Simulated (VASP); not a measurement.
Write the native input for VASP 6.6.1 that does the following.

* Task: single point
* Functional: LDA
* Potentials or basis: VASP PAW LDA potentials, release 64 (Tc_pv, S)
* Cutoff: 520 eV
* k mesh: 6 × 6 × 6
* Occupations: gaussian, width 0.05 eV
* Spin: collinear spin, random start
* Starting moments: [-0.05, 0.0, 0.0] μB
* Hubbard terms: Tc d U = 7 eV
* Further INCAR settings: ALGO = Fast; EDIFF = 1e-06

The structure of TcS2 lies in POSCAR:

```
TcS2
1.0
    1.8329162900      1.0582347200      5.5415962700
   -1.8329162900      1.0582347200      5.5415962700
    0.0000000000     -2.1164694300      5.5415962700
Tc S
1 2
Direct
    0.0000000000      0.0000000000      0.0000000000
    0.2520000000      0.2520000000      0.2520000000
    0.7480000000      0.7480000000      0.7480000000
```

The cell was built by a generator and needn't be a form met in nature.

One way to write it, as run:

INCAR

```
SYSTEM = TcS2
  PREC = Accurate
  ENCUT = 520
  EDIFF = 1E-6
  ISMEAR = 0
  SIGMA = 0.05
  LREAL = .False.
  LASPH = .True.
  NELM = 60
  ALGO = Fast
  ISIF = 2
  LWAVE = .False.
  LCHARG = .False.
  ISPIN = 2
  MAGMOM = -0.05 0 0
  LORBIT = 11
  LMAXMIX = 4
  LDAU = .True.
  LDAUTYPE = 2
  LDAUL = 2 -1
  LDAUU = 7 0
  LDAUJ = 0 0
  LDAUPRINT = 1
  GGA = CA
```

KPOINTS

```
regular mesh
0
Gamma
  6 6 6
  0 0 0
```

Potentials or basis: VASP PAW LDA potentials, release 64 (Tc_pv, S).

Command:

```bash
$ cat potpaw_LDA.64/Tc_pv/POTCAR potpaw_LDA.64/S/POTCAR > POTCAR
$ mpirun -np 1 vasp_std > vasp.out
```

Results of the run:

```json
{
 "Pressure": "-9.5 GPa",
 "Largest force": "0.722 eV/Å",
 "Band gap on the k mesh": "0.86 eV, indirect (least direct gap 0.89 eV)",
 "Net moment": "-1.00 μB per cell",
 "Site moments": "Tc -1.06; S +0.03 μB",
 "Valence electrons inside the program's atomic spheres": "Tc 11.53; S 3.67"
}
```

Wall time 4.7 min on 1 thread of Intel(R) Xeon(R) Platinum 8375C CPU @ 2.90GHz (Ice Lake), with other jobs on the host, peak memory 0.28 GiB.
